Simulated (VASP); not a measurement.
Computed with LDA (Ceperley-Alder, Perdew-Zunger), VASP's LDA PAW potentials (set 64) (plane waves; VASP). For the first row: Settings: 520 eV cut-off, 9×9×9 Γ-centred mesh, Gaussian smearing of 0.050 eV, potentials Be C.

```csv
system,energy (eV/atom)
Be2C (antifluorite),-6.4769
Be atom,0.0089
C atom,-1.1318
```

Atoms are spin-polarised in a large box without symmetry, with the spin fixed by Hund's rule, and may not be in the lowest state of each functional; no zero-point energy is added.

Question: What is the cohesive energy per atom of Be$_{2}$C?

Answer: The references average (2×(0.0089) + 1×(-1.1318))/3 = -0.3713 eV, so the cohesive energy is -0.3713 − (-6.4769) = 6.106 eV/atom.
